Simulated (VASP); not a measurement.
Calculation: PBEsol GGA, VASP's PBE PAW potentials (set 64) (plane waves; VASP 6.6.1). Each cell was relaxed at this level, without spin-orbit coupling.

Problem. Which of these comes out without a gap?
(A) WSe2, P6_3/mmc (194)
(B) InAs, F-43m (216)
(C) AlP, F-43m (216)
(D) BN, F-43m (216)

Solution. B, InAs, F-43m (216). The others have gaps of 1.45 eV (AlP, F-43m (216)), 4.28 eV (BN, F-43m (216)), 1.00 eV (WSe2, P6_3/mmc (194)).
